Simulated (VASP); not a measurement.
Output of a VASP run:

File OSZICAR:
```
       N       E                     dE             d eps       ncg     rms          rms(c)
DAV:   1     0.707210966041E+02    0.70721E+02   -0.73497E+03  9328   0.162E+03
DAV:   2    -0.888772689542E+01   -0.79609E+02   -0.77106E+02  8258   0.255E+02
DAV:   3    -0.122705688819E+02   -0.33828E+01   -0.33608E+01  9552   0.577E+01
DAV:   4    -0.123150784385E+02   -0.44510E-01   -0.44491E-01 10153   0.604E+00
DAV:   5    -0.123163461080E+02   -0.12677E-02   -0.12676E-02 10619   0.894E-01    0.130E+01
DAV:   6    -0.137754160030E+02   -0.14591E+01   -0.21639E+01  8626   0.583E+01    0.124E+01
DAV:   7    -0.117624895592E+02    0.20129E+01   -0.86892E+00  8461   0.439E+01    0.297E+00
DAV:   8    -0.117805619566E+02   -0.18072E-01   -0.28943E-01 10548   0.551E+00    0.123E+00
DAV:   9    -0.117765524866E+02    0.40095E-02   -0.25088E-02 10587   0.156E+00    0.637E-01
DAV:  10    -0.117747621728E+02    0.17903E-02   -0.42866E-03 11798   0.614E-01    0.196E-01
DAV:  11    -0.117750974173E+02   -0.33524E-03   -0.40346E-04 11478   0.232E-01    0.808E-02
DAV:  12    -0.117751380737E+02   -0.40656E-04   -0.11862E-04 11825   0.103E-01    0.589E-02
DAV:  13    -0.117751780026E+02   -0.39929E-04   -0.52586E-05 10681   0.697E-02    0.380E-02
DAV:  14    -0.117752017766E+02   -0.23774E-04   -0.30811E-05  9874   0.505E-02    0.269E-02
DAV:  15    -0.117752227035E+02   -0.20927E-04   -0.93139E-05 10175   0.841E-02    0.188E-02
DAV:  16    -0.117752349405E+02   -0.12237E-04   -0.13159E-04 10407   0.990E-02    0.143E-02
DAV:  17    -0.117752448451E+02   -0.99047E-05   -0.13481E-05 10835   0.286E-02    0.645E-03
DAV:  18    -0.117752461328E+02   -0.12876E-05   -0.16220E-05  7622   0.340E-02    0.538E-03
DAV:  19    -0.117752475635E+02   -0.14307E-05   -0.78563E-07  4505   0.978E-03    0.973E-04
DAV:  20    -0.117752476230E+02   -0.59504E-07   -0.44883E-07  4186   0.669E-03
   1 F= -.11775248E+02 E0= -.11774836E+02  d E =-.123615E-02  mag=     0.0003
```

**OUTCAR**
```
------------------------ aborting loop because EDIFF is reached ----------------------------------------
  FORCE on cell =-STRESS in cart. coord.  units (eV):
  Direction    XX          YY          ZZ          XY          YZ          ZX
  --------------------------------------------------------------------------------------
  Total        0.5811892      0.5811892      0.5811892     -0.0000000      0.0000000     -0.0000000
  in kB       41.4639899     41.4639899     41.4639899     -0.0000000      0.0000000     -0.0000000
  external PRESSURE =      41.4639899 kB  Pullay stress =       0.0000000 kB
  volume of cell :       22.46
      direct lattice vectors                 reciprocal lattice vectors
     2.821320000  0.000000000  0.000000000     0.354444019  0.000000000  0.000000000
     0.000000000  2.821320000  0.000000000     0.000000000  0.354444019  0.000000000
     0.000000000  0.000000000  2.821320000     0.000000000  0.000000000  0.354444019
 POSITION                                       TOTAL-FORCE (eV/Angst)
 -----------------------------------------------------------------------------------
      1.41066      1.41066      1.41066         0.000000      0.000000      0.000000
      0.00000      0.00000      0.00000         0.000000      0.000000      0.000000
 -----------------------------------------------------------------------------------
    total drift:                                0.000000      0.000000      0.000000
  FREE ENERGIE OF THE ION-ELECTRON SYSTEM (eV)
  ---------------------------------------------------
  free  energy   TOTEN  =       -11.7752476230 eV

  energy  without entropy=      -11.7740114759  energy(sigma->0) =      -11.77483557

 total charge

# of ion       s       p       d       tot
------------------------------------------
    1        0.857   0.953  10.075  11.886
    2        0.409   0.504   7.541   8.454
--------------------------------------------------
tot          1.267   1.457  17.617  20.340

 magnetization (x)

# of ion       s       p       d       tot
------------------------------------------
    1       -0.000  -0.000  -0.000  -0.000
    2        0.000  -0.000   0.001   0.001
--------------------------------------------------
tot          0.000  -0.000   0.001   0.001
```
(Selected blocks of OUTCAR.)

File POSCAR:
```
GaCo
1
    2.8213200000     0.0000000000     0.0000000000
    0.0000000000     2.8213200000     0.0000000000
    0.0000000000     0.0000000000     2.8213200000
Ga Co
1 1
Direct
  0.5000000000   0.5000000000   0.5000000000
  0.0000000000   0.0000000000   0.0000000000
```

### Question
Write an INCAR and KPOINTS that could have produced this output.

### Answer
One answer among several that fit: the input of the run itself, PBEsol GGA, plane waves, VASP's PBE PAW potentials (set 64).

**KPOINTS**
```
Automatic mesh
0
Gamma
15 15 15
0 0 0
```

### INCAR
```
# general
SYSTEM  = GaCo
PREC    = Accurate
ENCUT   = 300   # plane-wave cut-off (eV)
LREAL   = .FALSE.   # projection in real space or not
LASPH   = .TRUE.   # aspherical one-centre terms

# electronic loop
EDIFF   = 1E-6   # SCF stop (eV)
NELM    = 100   # most electronic steps
ALGO    = Normal
LMAXMIX = 4

# smearing
ISMEAR  = 1   # Methfessel-Paxton
SIGMA   = 0.272

# functional
GGA     = PS   # PBEsol

# spin
ISPIN   = 2   # spin-polarised

# ions
ISIF    = 2   # forces and stress, cell fixed

# output
LWAVE   = .FALSE.
LCHARG  = .FALSE.
LORBIT  = 11   # lm-projected
```

POTCAR, in this order: Ga_d Co (PBE.64 set). Program: vasp_std. The INCAR's line for the spin-polarised start is left out here.

At this cut-off the stress carries a Pulay error, which pulls relaxed volumes low. The run has a spin-polarised start.

The structure comes from a computed database's GaCo entry; how it stands against other phases isn't given here. The cell was not relaxed at this level.
